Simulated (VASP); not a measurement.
Level of theory: PBE GGA, VASP's PBE PAW potentials (set 64) (plane waves; VASP).

VASP input:

INCAR:
```
SYSTEM = Al36N36
PREC = Normal
ENCUT = 500
EDIFF = 1E-5
NELM = 100
ALGO = Fast
LREAL = Auto
LASPH = .TRUE.
ISMEAR = 0
SIGMA = 0.05
GGA = PE
LWAVE = .TRUE.
LCHARG = .FALSE.
ISYM = 0
NELMIN = 4
LORBIT = 11
NEDOS = 601
ISIF = 2
```

POSCAR:
```
Al36N36
19.9502290
  0.2358920248  -0.4085243498  -0.0000164760
  0.2358727621   0.4085140620   0.0000090335
 -0.0000040221   0.0000170770   0.5000000055
Al N
36 36
Cart
  0.0743270117  -0.0529949740   0.0911637794
  0.0743086736   0.0376944713   0.4661663326
  0.0742384444  -0.0527412418   0.3411384286
  0.0743182779   0.0380923239   0.2161286285
  0.1529909733   0.0832131106   0.0911365424
  0.1528573041   0.1738493337   0.4661613349
  0.1529269453   0.0834274925   0.3411536627
  0.1528454237   0.1742840221   0.2160355710
  0.2315050600   0.2195088771   0.0911877421
  0.2314402999   0.3101292608   0.4662193277
  0.2313690018   0.2197050050   0.3411619625
  0.2313541635   0.3105445466   0.2161676929
  0.1529383925  -0.1891902710   0.0911051017
  0.2315428475  -0.0530045057   0.0910969005
  0.1528813915  -0.0984857750   0.4660711884
  0.1528736998  -0.0980857513   0.2161685384
  0.2315056338   0.0381254828   0.2162314857
  0.2315467992   0.0376631630   0.4662391027
  0.2315144878  -0.0528079550   0.3412104278
  0.3100833324   0.0834906124   0.3412884949
  0.3100895835   0.0832695001   0.0913221690
  0.3100047854   0.1739787299   0.4662899195
  0.1527892196  -0.1890099837   0.3411979473
  0.3100694738   0.1743882411   0.2162117737
  0.2315678737  -0.3254770981   0.0911708792
  0.2314931310  -0.2347522597   0.4661262927
  0.2314890740  -0.3251834073   0.3411984473
  0.2314175098  -0.2343303872   0.2160446879
  0.3101512497  -0.1892298970   0.0911539337
  0.3100918301  -0.0986007758   0.4661112616
  0.3100663288  -0.1890407119   0.3409873088
  0.3100751144  -0.0980603343   0.2161264186
  0.3886656481  -0.0529629819   0.0911209998
  0.3887076532   0.0377473731   0.4662870911
  0.3886614729  -0.0527648811   0.3412620538
  0.3886791737   0.0381276433   0.2162537228
  0.0742048693  -0.0526840026   0.2451003849
  0.0743604931   0.0378048191   0.1201443203
  0.0742585019  -0.0530961582   0.4951377484
  0.0742834117   0.0379919319   0.3701593860
  0.1529029224   0.0835075517   0.2451672335
  0.1529228823   0.1740069759   0.1200973861
  0.1529076265   0.0830705979   0.4951576173
  0.1528028742   0.1741560131   0.3701561641
  0.2313616079   0.2197648989   0.2451511256
  0.2314376758   0.3103121498   0.1201495796
  0.2314035268   0.2193592097   0.4952278269
  0.2314402720   0.3104330920   0.3701981447
  0.2314591611  -0.2344180092   0.3701664493
  0.1529200138  -0.0983771850   0.1201340343
  0.3101005824   0.1741255939   0.1202117232
  0.1528500599  -0.0982146082   0.3701454167
  0.2314691787  -0.0526666613   0.2451919588
  0.2315364422   0.0377719756   0.1202308512
  0.2315248885  -0.0531513371   0.4951416977
  0.2315039160   0.0379448788   0.3702318795
  0.1528587080  -0.1892783568   0.4951356630
  0.1528409673  -0.1888957093   0.2451973189
  0.3101165696   0.0831843951   0.4952979136
  0.3099569299   0.1742252332   0.3702391797
  0.2315070090  -0.3250896621   0.2451717756
  0.2314856807  -0.2346524114   0.1201180302
  0.2315086918  -0.3254943584   0.4951977143
  0.3886933774   0.0379970180   0.3702837991
  0.3100462496  -0.1888961485   0.2450045304
  0.3101480109  -0.0984099546   0.1201389999
  0.3100998660  -0.1893430757   0.4951678983
  0.3100759208  -0.0983085545   0.3701418563
  0.3885959361  -0.0526334386   0.2452545972
  0.3887153920   0.0378207469   0.1202311287
  0.3886235193  -0.0530689197   0.4951554010
  0.3100883890   0.0836045532   0.2452257786
```

KPOINTS:
```
Regular mesh
0
Gamma
1 1 1
```

POTCAR, in this order: Al N (PBE.64 set). Program: vasp_gam.

The resulting files:

File OUTCAR:
```
 ion  position               nearest neighbor table
   1  0.222  0.093  0.182-  50 1.90  38 1.90  46 1.90  39 1.92  16 3.08   2 3.08  12 3.08  10 3.08
                            15 3.08   4 3.09   9 3.13  25 3.14  14 3.14  13 3.14   5 3.14  33 3.14
   2  0.111  0.204  0.932-  43 1.90  39 1.90  63 1.90  40 1.92   3 3.08   1 3.08  25 3.08   5 3.08
                            27 3.08   7 3.08   6 3.14  26 3.14  10 3.14  15 3.14  18 3.14  34 3.14
   3  0.222  0.093  0.682-  40 1.90  48 1.90  52 1.90  37 1.92   2 3.08  16 3.08  12 3.08   4 3.08
                            15 3.08  10 3.09  27 3.14  11 3.14   7 3.14  19 3.14  23 3.14  35 3.14
   4  0.111  0.204  0.432-  37 1.90  41 1.90  61 1.90  38 1.91  25 3.08   5 3.08   7 3.08   3 3.08
                            27 3.08   1 3.09  17 3.14   8 3.14  16 3.14  12 3.14  28 3.14  36 3.14
   5  0.222  0.426  0.182-  54 1.90  42 1.90  38 1.90  43 1.91   6 3.08  17 3.08  18 3.08   4 3.08
                             2 3.08   8 3.08  21 3.13  29 3.14  14 3.14   1 3.14   9 3.14  25 3.14
   6  0.111  0.537  0.932-  43 1.90  67 1.90  47 1.90  44 1.92   7 3.08   5 3.08  29 3.08  11 3.08
                             9 3.08  31 3.09  22 3.14  30 3.14   2 3.14  26 3.14  18 3.14  10 3.14
   7  0.222  0.426  0.682-  44 1.90  56 1.90  40 1.90  41 1.91   6 3.08  17 3.08   4 3.08   2 3.08
                             8 3.08  18 3.09  20 3.14  31 3.14  11 3.14   3 3.14  19 3.14  27 3.14
   8  0.111  0.537  0.432-  45 1.90  65 1.90  41 1.90  42 1.91  29 3.08   9 3.08  31 3.08  11 3.08
                             5 3.08   7 3.08   4 3.14  24 3.14  17 3.14  12 3.14  32 3.14  28 3.14
   9  0.222  0.759  0.182-  51 1.90  42 1.90  46 1.90  47 1.91   8 3.08  10 3.08  22 3.08  24 3.08
                             6 3.08  12 3.08   1 3.13  33 3.14  29 3.14  21 3.14   5 3.14  13 3.14
  10  0.111  0.870  0.932-  39 1.90  47 1.90  71 1.90  48 1.92  11 3.08   9 3.08  33 3.08   1 3.08
                            35 3.08   3 3.09  22 3.14  34 3.14   2 3.14  30 3.14   6 3.14  15 3.14
  11  0.222  0.759  0.682-  48 1.90  44 1.90  60 1.90  45 1.92  10 3.08  24 3.08  12 3.08   8 3.08
                             6 3.08  22 3.09  35 3.13  31 3.14   3 3.14   7 3.14  23 3.14  20 3.14
  12  0.110  0.871  0.432-  45 1.90  37 1.90  69 1.90  46 1.92  33 3.08   1 3.08   3 3.08  35 3.08
                            11 3.08   9 3.08  36 3.14  32 3.14   4 3.14   8 3.14  24 3.14  16 3.14
  13  0.556  0.093  0.182-  62 1.90  51 1.90  50 1.90  57 1.91  28 3.08  22 3.08  15 3.08  26 3.08
                            24 3.08  16 3.09  21 3.14  29 3.14  14 3.14   1 3.14   9 3.14  25 3.14
  14  0.556  0.426  0.182-  50 1.90  66 1.90  54 1.90  55 1.91  18 3.08  32 3.08  16 3.08  30 3.08
                            15 3.08  17 3.09  33 3.13   1 3.14  13 3.14   5 3.14  29 3.14  21 3.14
  15  0.445  0.204  0.932-  55 1.90  39 1.90  57 1.90  52 1.91  23 3.08  13 3.08  19 3.08   3 3.08
                            14 3.08   1 3.08  22 3.14  30 3.14   2 3.14  18 3.14  10 3.14  26 3.14
  16  0.444  0.204  0.432-  53 1.90  37 1.90  58 1.90  50 1.92   1 3.08   3 3.08  14 3.08  19 3.08
                            23 3.08  13 3.09  24 3.14  32 3.14   4 3.14  28 3.14  17 3.14  12 3.14
  17  0.444  0.537  0.432-  41 1.90  53 1.90  72 1.90  54 1.92  21 3.08   7 3.08   5 3.08  20 3.08
                            19 3.08  14 3.09  36 3.14   4 3.14  32 3.14   8 3.14  16 3.14  24 3.14
  18  0.445  0.537  0.932-  43 1.90  55 1.90  59 1.90  56 1.92  14 3.08  19 3.08   5 3.08  20 3.08
                            21 3.08   7 3.09  34 3.14   2 3.14  15 3.14  30 3.14  22 3.14   6 3.14
  19  0.555  0.426  0.682-  56 1.90  68 1.90  52 1.90  53 1.92  18 3.08  15 3.08  32 3.08  16 3.08
                            30 3.08  17 3.08  35 3.14  31 3.14   3 3.14   7 3.14  23 3.14  20 3.14
  20  0.555  0.759  0.683-  60 1.90  56 1.90  64 1.90  72 1.92  22 3.08  36 3.08  17 3.08  18 3.08
...
```

**OSZICAR**
```
       N       E                     dE             d eps       ncg     rms          rms(c)
DAV:   1     0.200997263607E+04    0.20100E+04   -0.15115E+05   376   0.146E+03
DAV:   2    -0.410990285110E+03   -0.24210E+04   -0.23049E+04   480   0.319E+02
DAV:   3    -0.614717704597E+03   -0.20373E+03   -0.20222E+03   432   0.981E+01
DAV:   4    -0.619029274198E+03   -0.43116E+01   -0.42922E+01   432   0.155E+01
DAV:   5    -0.619118695793E+03   -0.89422E-01   -0.89279E-01   424   0.226E+00    0.516E+01
RMM:   6    -0.529911678691E+03    0.89207E+02   -0.34985E+02   411   0.337E+01    0.178E+01
RMM:   7    -0.532942382666E+03   -0.30307E+01   -0.54784E+01   433   0.177E+01    0.124E+01
RMM:   8    -0.532731929462E+03    0.21045E+00   -0.30343E+00   411   0.465E+00    0.228E+00
RMM:   9    -0.532772365979E+03   -0.40437E-01   -0.40871E-01   440   0.163E+00    0.157E+00
RMM:  10    -0.532765095082E+03    0.72709E-02   -0.97283E-02   457   0.643E-01    0.133E+00
RMM:  11    -0.532756577299E+03    0.85178E-02   -0.56973E-02   445   0.399E-01    0.156E+00
RMM:  12    -0.532772060336E+03   -0.15483E-01   -0.10570E-01   480   0.591E-01    0.814E-01
RMM:  13    -0.532765634807E+03    0.64255E-02   -0.17197E-02   444   0.314E-01    0.475E-01
RMM:  14    -0.532765646050E+03   -0.11242E-04   -0.59364E-03   446   0.153E-01    0.290E-01
RMM:  15    -0.532765661504E+03   -0.15454E-04   -0.27462E-04   447   0.497E-02    0.131E-01
RMM:  16    -0.532765741715E+03   -0.80211E-04   -0.34030E-04   446   0.343E-02    0.772E-02
RMM:  17    -0.532765689620E+03    0.52095E-04   -0.48913E-05   396   0.206E-02    0.593E-02
RMM:  18    -0.532765650114E+03    0.39505E-04   -0.15825E-04   440   0.224E-02    0.119E-02
RMM:  19    -0.532765651134E+03   -0.10193E-05   -0.15691E-05   297   0.112E-02
   1 F= -.53276565E+03 E0= -.53276565E+03  d E =-.458842E-13
```

### OUTCAR
```
------------------------ aborting loop because EDIFF is reached ----------------------------------------
  FORCE on cell =-STRESS in cart. coord.  units (eV):
  Direction    XX          YY          ZZ          XY          YZ          ZX
  --------------------------------------------------------------------------------------
  Total       -0.0808096      0.1467820     -0.2077824      0.0448577     -0.0262263      0.0465202
  in kB       -0.1692083      0.3073489     -0.4350785      0.0939282     -0.0549157      0.0974093
  external PRESSURE =      -0.0989793 kB  Pullay stress =       0.0000000 kB
  volume of cell :      765.16
      direct lattice vectors                 reciprocal lattice vectors
     4.706099914 -8.150154330 -0.000328700     0.106248088 -0.061346799  0.000002950
     4.705715618  8.149949086  0.000180220     0.106250764  0.061351809 -0.000001241
    -0.000080241  0.000340689  9.975114610     0.000001581 -0.000003130  0.100249475
  FREE ENERGIE OF THE ION-ELECTRON SYSTEM (eV)
  ---------------------------------------------------
  free  energy   TOTEN  =      -532.7656511338 eV

  energy  without entropy=     -532.7656511338  energy(sigma->0) =     -532.76565113

 total charge

# of ion       s       p       d       tot
------------------------------------------
    1        0.360   0.432   0.000   0.792
    2        0.360   0.432   0.000   0.792
    3        0.360   0.432   0.000   0.792
    4        0.360   0.432   0.000   0.792
    5        0.360   0.432   0.000   0.792
    6        0.360   0.432   0.000   0.792
    7        0.360   0.432   0.000   0.792
    8        0.360   0.432   0.000   0.792
    9        0.360   0.432   0.000   0.793
   10        0.360   0.432   0.000   0.792
   11        0.360   0.432   0.000   0.792
   12        0.360   0.432   0.000   0.792
   13        0.360   0.432   0.000   0.792
   14        0.360   0.432   0.000   0.792
   15        0.360   0.432   0.000   0.792
   16        0.360   0.432   0.000   0.792
   17        0.360   0.432   0.000   0.793
   18        0.360   0.432   0.000   0.792
   19        0.360   0.432   0.000   0.792
   20        0.360   0.432   0.000   0.792
   21        0.360   0.432   0.000   0.792
   22        0.360   0.432   0.000   0.792
   23        0.360   0.432   0.000   0.792
   24        0.360   0.432   0.000   0.792
   25        0.360   0.432   0.000   0.792
   26        0.360   0.432   0.000   0.792
   27        0.360   0.432   0.000   0.792
   28        0.360   0.432   0.000   0.792
   29        0.360   0.432   0.000   0.792
   30        0.360   0.432   0.000   0.793
   31        0.360   0.432   0.000   0.792
   32        0.360   0.432   0.000   0.792
   33        0.360   0.433   0.000   0.793
   34        0.360   0.432   0.000   0.793
   35        0.360   0.432   0.000   0.792
   36        0.360   0.432   0.000   0.792
   37        1.217   2.638   0.000   3.855
   38        1.217   2.639   0.000   3.856
   39        1.217   2.639   0.000   3.855
   40        1.217   2.639   0.000   3.855
   41        1.217   2.639   0.000   3.856
   42        1.217   2.639   0.000   3.856
   43        1.217   2.639   0.000   3.856
   44        1.217   2.639   0.000   3.855
   45        1.217   2.639   0.000   3.855
   46        1.217   2.639   0.000   3.855
   47        1.217   2.639   0.000   3.856
   48        1.217   2.639   0.000   3.856
   49        1.217   2.639   0.000   3.855
   50        1.217   2.639   0.000   3.855
   51        1.217   2.639   0.000   3.855
   52        1.217   2.639   0.000   3.856
   53        1.217   2.639   0.000   3.855
   54        1.217   2.639   0.000   3.856
   55        1.217   2.639   0.000   3.856
   56        1.217   2.639   0.000   3.855
   57        1.217   2.639   0.000   3.855
   58        1.217   2.639   0.000   3.855
   59        1.217   2.638   0.000   3.855
   60        1.217   2.639   0.000   3.855
   61        1.217   2.638   0.000   3.855
   62        1.217   2.639   0.000   3.856
   63        1.217   2.639   0.000   3.856
   64        1.217   2.638   0.000   3.855
   65        1.217   2.639   0.000   3.855
   66        1.217   2.639   0.000   3.856
   67        1.217   2.639   0.000   3.856
   68        1.217   2.639   0.000   3.856
   69        1.217   2.639   0.000   3.856
   70        1.217   2.638   0.000   3.855
   71        1.217   2.639   0.000   3.856
   72        1.217   2.638   0.000   3.855
--------------------------------------------------
tot         56.769 110.553   0.000 167.321
```
(Selected blocks of OUTCAR.)

File OUTCAR:
```
 val. band max:        6.0999206141   @ k =   0.0000   0.0000   0.0000

 cond. band min:      10.0829979851   @ k =   0.0000   0.0000   0.0000


 Fermi energy:         6.3604228102

 k-point     1 :       0.0000    0.0000    0.0000
  band No.  band energies     occupation
      1      -9.0547      2.00000
      2      -8.1720      2.00000
      3      -8.1715      2.00000
      4      -7.8446      2.00000
      5      -7.8439      2.00000
      6      -7.8431      2.00000
      7      -7.8423      2.00000
      8      -7.8419      2.00000
      9      -7.8407      2.00000
     10      -7.1964      2.00000
     11      -7.1962      2.00000
     12      -7.1956      2.00000
     13      -7.1951      2.00000
     14      -7.1947      2.00000
     15      -7.1945      2.00000
     16      -7.1936      2.00000
     17      -7.1934      2.00000
     18      -7.1929      2.00000
     19      -7.1925      2.00000
     20      -7.1918      2.00000
     21      -7.1914      2.00000
     22      -6.9228      2.00000
     23      -6.6149      2.00000
     24      -6.6143      2.00000
     25      -6.6141      2.00000
     26      -6.6129      2.00000
     27      -6.5680      2.00000
     28      -6.5678      2.00000
     29      -6.5676      2.00000
     30      -6.5663      2.00000
     31      -6.4326      2.00000
     32      -6.4319      2.00000
     33      -6.4310      2.00000
     34      -6.4305      2.00000
     35      -6.4298      2.00000
     36      -6.4287      2.00000
     37       0.1301      2.00000
     38       1.2087      2.00000
     39       1.2091      2.00000
     40       1.2095      2.00000
     41       1.2097      2.00000
     42       1.2635      2.00000
     43       1.2641      2.00000
     44       1.3038      2.00000
     45       1.3041      2.00000
     46       1.3048      2.00000
     47       1.3052      2.00000
     48       1.3056      2.00000
     49       1.3058      2.00000
     50       1.3065      2.00000
     51       1.3068      2.00000
...
```

The cell is a supercell, built from AlN (wurtzite).
